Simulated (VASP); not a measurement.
Wanted: the native input for a VASP 6.6.1 run.

* Task: relaxation of shape and atoms at fixed volume
* Functional: PBE
* Potentials or basis: VASP PAW PBE potentials, release 64 (Th, Ge_d)
* Cutoff: 600 eV
* k mesh: 6 × 6 × 4
* Occupations: gaussian, width 0.05 eV
* Spin: no spin polarisation
* Dipole correction: no
* Further INCAR settings: ALGO = Fast; EDIFF = 1e-06; IBRION = 2; EDIFFG = -0.01; NSW = 60; ISIF = 4

The structure of ThGe2 lies in POSCAR:

```
ThGe2
1.0
    4.4484932374      0.0000000000      0.0000000000
   -2.2242466187      3.8525081521      0.0000000000
    0.0000000000      0.0000000000      4.0309251352
Th Ge
1 2
Direct
    0.0000000000      0.0000000000      0.0000000000
    0.3333333333      0.6666666667      0.5000000000
    0.6666666667      0.3333333333      0.5000000000
```

The cell comes from a database or a generator and needn't be the stable form of this composition.

The input as run:

INCAR

```
PREC = Accurate ; ENCUT = 600
EDIFF = 1E-6 ; ISMEAR = 0
SIGMA = 0.05 ; LREAL = F
LASPH = T ; NELM = 80
ALGO = Fast ; ISIF = 4
LWAVE = F ; LCHARG = F
GGA = PE ; IBRION = 2
NSW = 60 ; EDIFFG = -0.01
```

KPOINTS

```
regular mesh
0
Gamma
  6 6 4
```

Potentials or basis: VASP PAW PBE potentials, release 64 (Th, Ge_d).

Command:

```console
$ cat potpaw_PBE.64/Th/POTCAR potpaw_PBE.64/Ge_d/POTCAR > POTCAR
$ mpirun -np 1 vasp_std > vasp.out
```

Results of the run:

```yaml
Pressure_after_relaxing: 0.1 GPa
Band_gap_on_the_k_mesh: none (metal or under the smearing width)
```

Caveat: the k mesh is coarse (spacing up to 0.39 Å⁻¹), so the values aren't converged; the relaxation stopped at its first step, so nothing moved; spin-orbit coupling is left out, which moves the levels of the heavy elements.

It took 110 s on 1 thread of Intel(R) Xeon(R) 6975P-C (Granite Rapids), with other jobs on the host, peak memory 0.23 GiB.
